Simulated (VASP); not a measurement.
OSZICAR of a VASP run on Li2O (antifluorite):

### OSZICAR
```
       N       E                     dE             d eps       ncg     rms          rms(c)
DAV:   1     0.366525407131E+02    0.36653E+02   -0.64405E+03   580   0.133E+03
DAV:   2    -0.160419221136E+02   -0.52694E+02   -0.49833E+02   694   0.239E+02
DAV:   3    -0.209989051625E+02   -0.49570E+01   -0.49382E+01  1022   0.637E+01
DAV:   4    -0.210680429360E+02   -0.69138E-01   -0.69061E-01   760   0.871E+00
DAV:   5    -0.210694224285E+02   -0.13795E-02   -0.13793E-02   876   0.753E-01    0.668E+00
DAV:   6    -0.164916439757E+02    0.45778E+01   -0.43044E+00   734   0.155E+01    0.206E+00
DAV:   7    -0.165245817352E+02   -0.32938E-01   -0.10366E+00   672   0.831E+00    0.205E+00
DAV:   8    -0.188480617867E+02   -0.23235E+01   -0.32674E+00   832   0.142E+01    0.277E+00
DAV:   9    -0.165013619521E+02    0.23467E+01   -0.17747E+00   912   0.105E+01    0.689E-01
DAV:  10    -0.164775605873E+02    0.23801E-01   -0.18985E-01   686   0.431E+00    0.329E-01
DAV:  11    -0.164652630533E+02    0.12298E-01   -0.12741E-02   674   0.121E+00    0.355E-01
DAV:  12    -0.164716217524E+02   -0.63587E-02   -0.16578E-02   618   0.142E+00    0.914E-02
DAV:  13    -0.164725168987E+02   -0.89515E-03   -0.12674E-03   826   0.330E-01    0.525E-02
DAV:  14    -0.164724268704E+02    0.90028E-04   -0.81906E-05   644   0.128E-01    0.513E-02
DAV:  15    -0.164728788646E+02   -0.45199E-03   -0.28743E-04   616   0.200E-01    0.740E-03
DAV:  16    -0.164729845271E+02   -0.10566E-03   -0.12954E-04   610   0.167E-01    0.642E-03
DAV:  17    -0.164729704259E+02    0.14101E-04   -0.72390E-06   642   0.390E-02    0.479E-03
DAV:  18    -0.164729285080E+02    0.41918E-04   -0.12818E-05   626   0.421E-02    0.105E-03
DAV:  19    -0.164729405598E+02   -0.12052E-04   -0.10638E-06   630   0.145E-02    0.791E-04
DAV:  20    -0.164729417283E+02   -0.11685E-05   -0.15965E-08   366   0.145E-03    0.556E-04
DAV:  21    -0.164729440108E+02   -0.22825E-05   -0.19211E-08   332   0.171E-03    0.249E-04
DAV:  22    -0.164729453165E+02   -0.13057E-05   -0.10304E-08   328   0.981E-04    0.263E-05
DAV:  23    -0.164729452020E+02    0.11448E-06   -0.27022E-09   324   0.504E-04
   1 F= -.16472945E+02 E0= -.16472945E+02  d E =-.164729E+02
       N       E                     dE             d eps       ncg     rms          rms(c)
DAV:   1    -0.164938540290E+02   -0.20909E-01   -0.31093E-01   584   0.555E+00    0.987E-01
DAV:   2    -0.164770524330E+02    0.16802E-01   -0.98471E-02   652   0.249E+00    0.316E-01
DAV:   3    -0.164762447438E+02    0.80769E-03   -0.29940E-03   772   0.582E-01    0.180E-01
DAV:   4    -0.164755253882E+02    0.71936E-03   -0.74559E-04   632   0.394E-01    0.410E-02
DAV:   5    -0.164756211249E+02   -0.95737E-04   -0.10834E-03   650   0.406E-01    0.213E-02
DAV:   6    -0.164757824782E+02   -0.16135E-03   -0.13464E-04   618   0.164E-01    0.444E-03
DAV:   7    -0.164757650410E+02    0.17437E-04   -0.67791E-06   666   0.298E-02    0.159E-03
DAV:   8    -0.164757515602E+02    0.13481E-04   -0.10387E-06   696   0.129E-02    0.200E-03
DAV:   9    -0.164757561465E+02   -0.45863E-05   -0.66538E-07   588   0.102E-02    0.521E-04
DAV:  10    -0.164757601022E+02   -0.39557E-05   -0.13555E-07   320   0.505E-03    0.921E-05
DAV:  11    -0.164757608786E+02   -0.77646E-06   -0.38878E-08   312   0.233E-03
   2 F= -.16475761E+02 E0= -.16475761E+02  d E =-.281568E-02
       N       E                     dE             d eps       ncg     rms          rms(c)
DAV:   1    -0.164778653131E+02   -0.21052E-02   -0.33457E-02   584   0.182E+00    0.323E-01
DAV:   2    -0.164759483204E+02    0.19170E-02   -0.10324E-02   652   0.811E-01    0.102E-01
DAV:   3    -0.164758861076E+02    0.62213E-04   -0.27226E-04   716   0.183E-01    0.594E-02
DAV:   4    -0.164758692188E+02    0.16889E-04   -0.88868E-05   654   0.129E-01    0.144E-02
DAV:   5    -0.164758206642E+02    0.48555E-04   -0.12327E-04   688   0.132E-01    0.715E-03
DAV:   6    -0.164758459247E+02   -0.25260E-04   -0.13935E-05   632   0.529E-02    0.139E-03
DAV:   7    -0.164758406927E+02    0.52319E-05   -0.72947E-07   586   0.100E-02    0.521E-04
DAV:   8    -0.164758362032E+02    0.44895E-05   -0.10728E-07   314   0.430E-03    0.562E-04
DAV:   9    -0.164758373911E+02   -0.11879E-05   -0.58163E-08   314   0.301E-03    0.140E-04
DAV:  10    -0.164758383843E+02   -0.99319E-06   -0.10806E-08   310   0.137E-03
   3 F= -.16475838E+02 E0= -.16475838E+02  d E =-.289318E-02
```

Question: Which electronic solver shows in the log?

Answer: It is blocked Davidson (ALGO = Normal, or the opening steps of other solvers). The INCAR had ALGO = Normal.

Question: Can the final energy be trusted as converged?

Answer: The run converged. It stopped with EDIFF = 1E-6, NELM = 100, NSW = 60 and EDIFFG = -0.02 after 3 ionic steps (r2SCAN+rVV10, plane waves, VASP's PBE PAW potentials (set 64)). Energy and stress use the plane-wave basis of the starting cell.

The compound is Li2O in the antifluorite structure. This run relaxes it. Symmetry was kept, so distortions that lower it aren't found.
